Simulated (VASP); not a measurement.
Input:

```yaml
crystal:
  lattice:
    - [0.00000, 2.63766, 2.63766]
    - [2.63766, 0.00000, 2.63766]
    - [2.63766, 2.63766, 0.00000]
  atoms:
    - { symbol: Co, position: [0.00000, 0.00000, 0.00000] }
    - { symbol: Si, position: [0.25000, 0.25000, 0.25000] }
    - { symbol: Si, position: [0.75000, 0.75000, 0.75000] }
```

The numbers are results of LDA (Ceperley-Alder, Perdew-Zunger), VASP's LDA PAW potentials (set 64) (plane waves; VASP 6.6.1), not measurements. Run with 480 eV cut-off, 14×14×14 Γ-centred mesh, first-order Methfessel-Paxton smearing of 0.10 eV, potentials Co Si.

Each row applies one change to this cell, which was relaxed at other settings and keeps the small stress of the first row; at a fixed cut-off the stress holds a Pulay part, so it need not integrate to ΔE exactly. Stress is in GPa, positive when the cell is compressed.

| change | ΔE (meV/atom) | σxx | σyy | σzz | largest shear component, with its sign (GPa) | largest force (eV/Å) |
|---|---|---|---|---|---|---|
| none | 0.0 | 0.03 | 0.03 | 0.03 | 0.00 | 0.000 |
| uniaxial strain of +0.5 % along z | 0.2 | -0.82 | -0.82 | -1.33 | 0.00 | 0.000 |
| uniaxial strain of -0.5 % along z | 0.3 | 0.88 | 0.88 | 1.42 | 0.00 | 0.000 |
| uniaxial strain of +1.0 % along z | 0.9 | -1.63 | -1.63 | -2.63 | 0.00 | 0.000 |
| uniaxial strain of -1.0 % along z | 1.2 | 1.76 | 1.76 | 2.89 | 0.00 | 0.000 |
| uniaxial strain of +1.5 % along z | 2.1 | -2.41 | -2.41 | -3.89 | 0.00 | 0.000 |
| uniaxial strain of +2.0 % along z | … | … | … | … | … | … |
| uniaxial strain of +2.5 % along z | … | … | … | … | … | … |

Question: What belongs in the gaps?

Answer: 
- uniaxial strain of +2.5 % along z, ΔE (meV/atom): 5.9
- uniaxial strain of +2.5 % along z, σxx: -3.88
- uniaxial strain of +2.5 % along z, σyy: -3.88
- uniaxial strain of +2.5 % along z, σzz: -6.33
- uniaxial strain of +2.5 % along z, largest shear component, with its sign (GPa): 0.00
- uniaxial strain of +2.5 % along z, largest force (eV/Å): 0.000
- uniaxial strain of +2.0 % along z, ΔE (meV/atom): 3.8
- uniaxial strain of +2.0 % along z, σxx: -3.16
- uniaxial strain of +2.0 % along z, σyy: -3.16
- uniaxial strain of +2.0 % along z, σzz: -5.12
- uniaxial strain of +2.0 % along z, largest shear component, with its sign (GPa): 0.00
- uniaxial strain of +2.0 % along z, largest force (eV/Å): 0.000

Failed runs are left out, and for metals the shear rows, which the mesh's noise covers.

The compound is CoSi2 in the fluorite structure. The run is not spin-polarised, so no magnetic state was tried. The electron count is odd and the run is not spin-polarised, which forces a metal.
